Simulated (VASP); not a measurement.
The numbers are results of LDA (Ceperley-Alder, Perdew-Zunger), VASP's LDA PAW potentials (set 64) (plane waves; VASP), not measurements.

VASP ran on this input.

**KPOINTS**
```
k-points along high-symmetry lines
10
Line-mode
Reciprocal
  0.000000   0.000000   0.000000 ! GAMMA
 -0.000000   0.500000   0.000000 ! M

 -0.000000   0.500000   0.000000 ! M
 -0.333333   0.666667   0.000000 ! K

 -0.333333   0.666667   0.000000 ! K
  0.000000   0.000000   0.000000 ! GAMMA

  0.000000   0.000000   0.000000 ! GAMMA
  0.000000   0.000000   0.500000 ! A

  0.000000   0.000000   0.500000 ! A
 -0.000000   0.500000   0.500000 ! L

 -0.000000   0.500000   0.500000 ! L
 -0.333333   0.666667   0.500000 ! H

 -0.333333   0.666667   0.500000 ! H
  0.000000   0.000000   0.500000 ! A

 -0.000000   0.500000   0.500000 ! L
 -0.000000   0.500000   0.000000 ! M

 -0.333333   0.666667   0.500000 ! H
 -0.333333   0.666667   0.000000 ! K
```

POSCAR:
```
Tl
1
    1.6919515527    -2.9305461493    -0.0000000000
    1.6919515527     2.9305461493    -0.0000000000
    0.0000000000     0.0000000000     5.4933510887
Tl
2
Direct
  0.3333330000   0.6666670000   0.2500000000
  0.6666670000   0.3333330000   0.7500000000
```

### INCAR
```
SYSTEM = Tl
PREC = Accurate; ENCUT = 400; LREAL = F
LASPH = T; ICHARG = 11
EDIFF = 1E-7; NELM = 100; ALGO = Normal
LMAXMIX = 4
ISMEAR = 0; SIGMA = 0.05
LWAVE = F; LCHARG = F; LORBIT = 11
```

POTCAR, in this order: Tl_d (LDA.64 set). Program: vasp_std. Read from the step before: CHGCAR.

The run wrote:

**OSZICAR**
```
       N       E                     dE             d eps       ncg     rms          rms(c)
DAV:   1     0.108340251207E+03    0.10834E+03   -0.12891E+04  3092   0.119E+03
DAV:   2    -0.486819662006E+01   -0.11321E+03   -0.11176E+03  3254   0.264E+02
DAV:   3    -0.649869917244E+01   -0.16305E+01   -0.16156E+01  3660   0.288E+01
DAV:   4    -0.650871626440E+01   -0.10017E-01   -0.99650E-02  3611   0.226E+00
DAV:   5    -0.650881682914E+01   -0.10056E-03   -0.10056E-03  3544   0.228E-01
DAV:   6    -0.650881857025E+01   -0.17411E-05   -0.17409E-05  3659   0.291E-02
DAV:   7    -0.650881860616E+01   -0.35906E-07   -0.36187E-07  3213   0.422E-03
   1 F= -.65088186E+01 E0= -.65082614E+01  d E =-.111432E-02
```

OUTCAR:
```
 val. band max:        6.1609341655   @ k =  -0.3333   0.6667   0.3333

 cond. band min:       6.3012872896   @ k =   0.0000   0.3333   0.0000



 k-point     1 :       0.0000    0.0000    0.0000
  band No.  band energies     occupation
      1      -5.0650      2.00000
      2      -4.7970      2.00000
      3      -4.7590      2.00000
      4      -4.7590      2.00000
      5      -4.7002      2.00000
      6      -4.7002      2.00000
      7      -4.5997      2.00000
      8      -4.5997      2.00000
      9      -4.2380      2.00000
     10      -4.2380      2.00000
     11      -3.5910      2.00000
     12       1.5610      2.00000
     13       3.7066      2.00000
     14      15.2557      0.00000
     15      15.2557      0.00000
     16      17.3563      0.00000
     17      17.4162      0.00000

 k-point     2 :       0.0000    0.0556    0.0000
  band No.  band energies     occupation
      1      -5.0508      2.00000
      2      -4.8100      2.00000
      3      -4.7433      2.00000
      4      -4.7428      2.00000
      5      -4.7022      2.00000
      6      -4.6856      2.00000
      7      -4.6090      2.00000
      8      -4.6068      2.00000
      9      -4.2542      2.00000
     10      -4.2352      2.00000
     11      -3.5294      2.00000
     12       1.5988      2.00000
     13       3.7892      2.00000
     14      14.4555      0.00000
     15      14.9283      0.00000
     16      16.5898      0.00000
     17      17.6407      0.00000

 k-point     3 :       0.0000    0.1111    0.0000
  band No.  band energies     occupation
      1      -5.0173      2.00000
      2      -4.8306      2.00000
      3      -4.7215      2.00000
      4      -4.6979      2.00000
      5      -4.6949      2.00000
      6      -4.6430      2.00000
      7      -4.6373      2.00000
      8      -4.6266      2.00000
      9      -4.2984      2.00000
     10      -4.2280      2.00000
     11      -3.3411      2.00000
     12       1.7141      2.00000
...
```

The density is held fixed in this step, so its total energy and stress have no physical meaning. Unless said otherwise, spin-orbit coupling is left out, though it shifts the bands of the heavy elements here.

The crystal is Tl in the hcp structure, a metal. The "val. band max" and "cond. band min" in OUTCAR are only the highest filled and lowest empty levels at the sampled k-points, so the space between them is no band gap. It was relaxed first.
